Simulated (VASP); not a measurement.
Here is the system:

```
Bi2Se3
1.0
    4.19026     0.00000     0.00000
   -2.09513     3.62887     0.00000
    0.00000     0.00000    34.81066
Bi Se
4 6
Direct
  0.33333   0.66667   0.29348
  0.00000   0.00000   0.58725
  0.00000   0.00000   0.41275
  0.66667   0.33333   0.70652
  0.00000   0.00000   0.24618
  0.66667   0.33333   0.35311
  0.33333   0.66667   0.46005
  0.66667   0.33333   0.53995
  0.33333   0.66667   0.64689
  0.00000   0.00000   0.75382
```

Level of theory: PBE GGA, VASP's PBE PAW potentials (set 64) (plane waves; VASP 6.6.1). Numerical set-up: PREC = Normal, EDIFF = 1E-5, 400 eV cut-off, 12×12×1 Γ-centred mesh, Gaussian smearing of 0.050 eV, potentials Bi_d Se.

Task: The ions and cell shape at fixed volume are relaxed. Give the cell that the relaxation ends in.

Result: 
```
Bi2Se3
1.0
    4.19127     0.00000     0.00000
   -2.09564     3.62975     0.00000
    0.00000     0.00000    34.79382
Bi Se
4 6
Direct
  0.33333   0.66667   0.29701
  0.00000   0.00000   0.59148
  0.00000   0.00000   0.40852
  0.66667   0.33333   0.70299
  0.00000   0.00000   0.25226
  0.66667   0.33333   0.35283
  0.33333   0.66667   0.45340
  0.66667   0.33333   0.54660
  0.33333   0.66667   0.64717
  0.00000   0.00000   0.74774
```

Task: How much energy does the relaxation gain?

Result: The energy (σ→0) changes by -24.2 meV/atom, in 9 ionic steps.

| step | E(σ→0) (eV) | max force (eV/Å) | pressure (GPa) | volume (Å³) |
|---|---|---|---|---|
| 1 | -40.2201 | 0.575 | -1.54 | 529.33 |
| 2 | -40.3108 | 0.350 | -1.32 | 529.33 |
| 3 | -40.3508 | 0.298 | -1.04 | 529.33 |
| 4 | -40.3722 | 0.198 | -1.02 | 529.33 |
| 5 | -40.3991 | 0.205 | -0.92 | 529.33 |
| 6 | -40.4174 | 0.173 | -0.76 | 529.33 |
| 7 | -40.4537 | 0.070 | -0.31 | 529.33 |
| 8 | -40.4376 | 0.165 | 0.66 | 529.33 |
| 9 | -40.4619 | 0.027 | 0.06 | 529.33 |

The cell is a sheet with vacuum, built from Bi2Se3 (tetradymite).
